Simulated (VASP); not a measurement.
Method: PBE GGA with D3 dispersion (Becke-Johnson damping), VASP's PBE PAW potentials (set 64) (plane waves; VASP).

Input for VASP

**KPOINTS**
```
Automatic mesh
0
Gamma
12 12 1
0 0 0
```

POSCAR:
```
MoS2 bilayer
3.0913060
  1.0000000810   0.0000000000   0.0000000000
 -0.5000000405   0.8660254420   0.0000000000
  0.0000000000   0.0000000000   8.2209544706
Mo S
2 4
Cart
  0.5000005405   0.2886748587   3.1297660416
 -0.0000005000   0.5773505834   5.0911884290
 -0.0000005000   0.5773505834   3.6426637422
 -0.0000005000   0.5773505834   2.6163236871
  0.5000005405   0.2886748587   5.6046307835
  0.5000005405   0.2886748587   4.5782907284
```

**KPOINTS_OPT**
```
k-points along high-symmetry lines
15
Line-mode
Reciprocal
  0.000000   0.000000   0.000000 ! GAMMA
  0.500000   0.000000   0.000000 ! M

  0.500000   0.000000   0.000000 ! M
  0.333333   0.333333   0.000000 ! K

  0.333333   0.333333   0.000000 ! K
  0.000000   0.000000   0.000000 ! GAMMA
```

### INCAR
```
SIGMA=0.05   # width (eV)
IVDW=12
ALGO=Normal   # blocked Davidson
EDIFF=1E-6   # SCF stop (eV)
LMAXMIX=4
DIPOL=0.5 0.5 0.5
LVHAR=.TRUE.
GGA=PE
ISMEAR=0   # Gaussian
LREAL=.FALSE.   # projection in real space or not
LASPH=.TRUE.   # aspherical one-centre terms
LDIPOL=.TRUE.
LCHARG=.FALSE.
LWAVE=.FALSE.
PREC=Accurate
NELM=100
IDIPOL=3
ENCUT=400
LORBIT=11
ISYM=0
ISIF=2   # forces and stress, cell fixed
SYSTEM=MoS2 bilayer
```

POTCAR, in this order: Mo_sv S (PBE.64 set). Program: vasp_std.

The resulting files:

**OUTCAR**
```
 ion  position               nearest neighbor table
   1  0.667  0.333  0.381-   3 2.39   3 2.39   3 2.39   4 2.39   4 2.39   4 2.39
   2  0.333  0.667  0.619-   6 2.39   6 2.39   6 2.39   5 2.39   5 2.39   5 2.39
   3  0.333  0.667  0.443-   1 2.39   1 2.39   1 2.39
   4  0.333  0.667  0.318-   1 2.39   1 2.39   1 2.39
   5  0.667  0.333  0.682-   2 2.39   2 2.39   2 2.39
   6  0.667  0.333  0.557-   2 2.39   2 2.39   2 2.39
 Subroutine IBZKPT returns following result:
 Found     74 irreducible k-points:

 Following reciprocal coordinates:
            Coordinates               Weight
  0.000000  0.000000  0.000000      1.000000
  0.083333  0.000000  0.000000      2.000000
  0.000000  0.083333  0.000000      2.000000
 -0.083333  0.083333  0.000000      2.000000
  0.166667  0.000000  0.000000      2.000000
  0.000000  0.166667  0.000000      2.000000
 -0.166667  0.166667  0.000000      2.000000
  0.250000  0.000000  0.000000      2.000000
  0.000000  0.250000  0.000000      2.000000
 -0.250000  0.250000  0.000000      2.000000
  0.333333  0.000000  0.000000      2.000000
  0.000000  0.333333  0.000000      2.000000
 -0.333333  0.333333  0.000000      2.000000
  0.416667  0.000000  0.000000      2.000000
  0.000000  0.416667  0.000000      2.000000
 -0.416667  0.416667  0.000000      2.000000
  0.500000  0.000000  0.000000      1.000000
  0.000000  0.500000  0.000000      1.000000
  0.500000  0.500000  0.000000      1.000000
  0.083333  0.083333  0.000000      2.000000
 -0.083333  0.166667  0.000000      2.000000
 -0.166667  0.083333  0.000000      2.000000
  0.166667  0.083333  0.000000      2.000000
 -0.083333  0.250000  0.000000      2.000000
 -0.250000  0.166667  0.000000      2.000000
 -0.166667  0.250000  0.000000      2.000000
  0.083333  0.166667  0.000000      2.000000
  0.250000 -0.083333  0.000000      2.000000
...
```

OSZICAR:
```
       N       E                     dE             d eps       ncg     rms          rms(c)
DAV:   1     0.382689630707E+03    0.38269E+03   -0.25745E+04  5900   0.119E+03
DAV:   2    -0.203278824293E+02   -0.40302E+03   -0.39562E+03  5939   0.319E+02
DAV:   3    -0.453557177451E+02   -0.25028E+02   -0.24805E+02  5613   0.727E+01
DAV:   4    -0.461913760905E+02   -0.83566E+00   -0.83294E+00  6112   0.129E+01
DAV:   5    -0.462125842026E+02   -0.21208E-01   -0.21197E-01  5760   0.205E+00    0.368E+01
DAV:   6    -0.441508978241E+02    0.20617E+01   -0.19603E+01  5163   0.241E+01    0.136E+01
DAV:   7    -0.438783262692E+02    0.27257E+00   -0.10260E+01  5097   0.160E+01    0.873E+00
DAV:   8    -0.434554714747E+02    0.42285E+00   -0.19973E+00  6013   0.779E+00    0.317E+00
DAV:   9    -0.434750697094E+02   -0.19598E-01   -0.22638E-01  6501   0.222E+00    0.169E+00
DAV:  10    -0.434576453124E+02    0.17424E-01   -0.10600E-01  5575   0.178E+00    0.321E-01
DAV:  11    -0.434572612511E+02    0.38406E-03   -0.47912E-03  5830   0.375E-01    0.194E-01
DAV:  12    -0.434570823381E+02    0.17891E-03   -0.39849E-04  5555   0.927E-02    0.117E-01
DAV:  13    -0.434569464795E+02    0.13586E-03   -0.81084E-04  5696   0.135E-01    0.306E-02
DAV:  14    -0.434569928569E+02   -0.46377E-04   -0.48965E-05  5842   0.369E-02    0.184E-02
DAV:  15    -0.434570602987E+02   -0.67442E-04   -0.33404E-05  5650   0.259E-02    0.107E-02
DAV:  16    -0.434571349262E+02   -0.74628E-04   -0.24899E-05  4927   0.215E-02    0.141E-02
DAV:  17    -0.434571776052E+02   -0.42679E-04   -0.24494E-06  4412   0.719E-03    0.948E-03
DAV:  18    -0.434572168401E+02   -0.39235E-04   -0.44472E-06  4562   0.626E-03    0.533E-03
DAV:  19    -0.434572319200E+02   -0.15080E-04   -0.17059E-06  4231   0.470E-03    0.151E-03
DAV:  20    -0.434572437870E+02   -0.11867E-04   -0.11897E-06  3905   0.320E-03    0.341E-03
DAV:  21    -0.434572585837E+02   -0.14797E-04   -0.57355E-07  3861   0.299E-03    0.255E-03
DAV:  22    -0.434572652415E+02   -0.66578E-05   -0.18961E-07  3708   0.126E-03    0.115E-03
DAV:  23    -0.434572723213E+02   -0.70798E-05   -0.36783E-07  3827   0.122E-03    0.402E-04
DAV:  24    -0.434572746424E+02   -0.23211E-05   -0.92835E-08  3470   0.673E-04    0.539E-04
DAV:  25    -0.434572757190E+02   -0.10766E-05   -0.55119E-08  3351   0.520E-04    0.240E-04
DAV:  26    -0.434572760386E+02   -0.31965E-06   -0.22194E-08  3099   0.324E-04
   1 F= -.45798698E+02 E0= -.45798698E+02  d E =-.457682E-21
       N       E                     dE             ncg
```

OUTCAR:
```
------------------------ aborting loop because EDIFF is reached ----------------------------------------
 Edisp (eV)   -2.34142
  FORCE on cell =-STRESS in cart. coord.  units (eV):
  Direction    XX          YY          ZZ          XY          YZ          ZX
  --------------------------------------------------------------------------------------
  Total       3.44634     3.44640    -0.06782     0.00005     0.00000    -0.00000
  in kB      26.25363    26.25408    -0.51666     0.00037     0.00000    -0.00001
  external pressure =       17.33 kB  Pullay stress =        0.00 kB
  volume of cell :      210.32
      direct lattice vectors                 reciprocal lattice vectors
     3.091306251  0.000000000  0.000000000     0.323487846  0.186765802  0.000000000
    -1.545653125  2.677149645  0.000000000     0.000000000  0.373531604  0.000000000
     0.000000000  0.000000000 25.413485881     0.000000000  0.000000000  0.039349187
 POSITION                                       TOTAL-FORCE (eV/Angst)
 -----------------------------------------------------------------------------------
      1.54565      0.89238      9.67506        -0.000065      0.000038     -0.008102
     -0.00000      1.78477     15.73842         0.000065     -0.000038      0.008101
     -0.00000      1.78477     11.26059         0.000033     -0.000019      0.003692
     -0.00000      1.78477      8.08786         0.000033     -0.000019     -0.016601
      1.54565      0.89238     17.32563        -0.000033      0.000019      0.016601
      1.54565      0.89238     14.15290        -0.000033      0.000019     -0.003691
 -----------------------------------------------------------------------------------
    total drift:                                0.000000     -0.000000      0.000001
  FREE ENERGIE OF THE ION-ELECTRON SYSTEM (eV)
  ---------------------------------------------------
  free  energy   TOTEN  =       -45.7986975376 eV

  energy  without entropy=      -45.7986975376  energy(sigma->0) =      -45.79869754

 total charge

# of ion       s       p       d       tot
------------------------------------------
    1        2.300   6.238   4.003  12.541
    2        2.300   6.238   4.003  12.541
    3        1.367   2.349   0.000   3.716
    4        1.365   2.349   0.000   3.714
    5        1.365   2.349   0.000   3.714
    6        1.367   2.349   0.000   3.716
--------------------------------------------------
tot         10.066  21.873   8.005  39.944
```
(Selected blocks of OUTCAR.)

The cell holds a wide vacuum, so values per volume refer to the whole cell.

The cell is a sheet with vacuum, built from a generated structure.
